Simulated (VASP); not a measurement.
Data:

```
Na
1.0
   -2.07940     2.07940     2.07940
    2.07940    -2.07940     2.07940
    2.07940     2.07940    -2.07940
Na
1
Direct
  0.00000   0.00000   0.00000
```

These are PBE GGA, VASP's PBE PAW potentials (set 64) (plane waves; VASP) values and carry that method's errors. Run with 480 eV cut-off, 14×14×14 Γ-centred mesh, first-order Methfessel-Paxton smearing of 0.10 eV, potentials Na_pv.

Each row applies one change to this cell, which was relaxed at other settings and keeps the small stress of the first row; at a fixed cut-off the stress holds a Pulay part, so it need not integrate to ΔE exactly. Stress is in GPa, positive when the cell is compressed.

| change | ΔE (meV/atom) | σxx | σyy | σzz | largest shear component, with its sign (GPa) | largest force (eV/Å) |
|---|---|---|---|---|---|---|
| none | 0.0 | 0.18 | 0.18 | 0.18 | 0.00 | 0.000 |
| isotropic strain of +0.5 % | -0.6 | 0.05 | 0.05 | 0.05 | 0.00 | 0.000 |
| isotropic strain of -0.5 % | 1.0 | 0.31 | 0.31 | 0.31 | 0.00 | 0.000 |
| isotropic strain of +1.0 % | -0.7 | -0.07 | -0.07 | -0.07 | 0.00 | 0.000 |
| isotropic strain of -1.0 % | 2.4 | 0.45 | 0.45 | 0.45 | 0.00 | 0.000 |
| isotropic strain of +1.5 % | -0.5 | -0.18 | -0.18 | -0.18 | 0.00 | 0.000 |
| isotropic strain of -1.5 % | ___ | ___ | ___ | ___ | ___ | ___ |
| isotropic strain of +2.0 % | 0.1 | -0.28 | -0.28 | -0.28 | 0.00 | 0.000 |
| isotropic strain of -2.0 % | 6.7 | 0.72 | 0.72 | 0.72 | 0.00 | 0.000 |
| isotropic strain of +2.5 % | 1.1 | -0.38 | -0.38 | -0.38 | 0.00 | 0.000 |
| isotropic strain of -2.5 % | ___ | ___ | ___ | ___ | ___ | ___ |
| isotropic strain of +3.0 % | 2.5 | -0.48 | -0.48 | -0.48 | 0.00 | 0.000 |
| isotropic strain of -3.0 % | 12.9 | 1.07 | 1.07 | 1.07 | 0.00 | 0.000 |

Task: Some entries are withheld; supply them.

Result: 
- isotropic strain of -2.5 %, ΔE (meV/atom): 9.5
- isotropic strain of -2.5 %, σxx: 0.89
- isotropic strain of -2.5 %, σyy: 0.89
- isotropic strain of -2.5 %, σzz: 0.89
- isotropic strain of -2.5 %, largest shear component, with its sign (GPa): 0.00
- isotropic strain of -2.5 %, largest force (eV/Å): 0.000
- isotropic strain of -1.5 %, ΔE (meV/atom): 4.3
- isotropic strain of -1.5 %, σxx: 0.57
- isotropic strain of -1.5 %, σyy: 0.57
- isotropic strain of -1.5 %, σzz: 0.57
- isotropic strain of -1.5 %, largest shear component, with its sign (GPa): 0.00
- isotropic strain of -1.5 %, largest force (eV/Å): 0.000

Failed runs are left out, and for metals the shear rows, which the mesh's noise covers.

The compound is Na in the bcc structure.
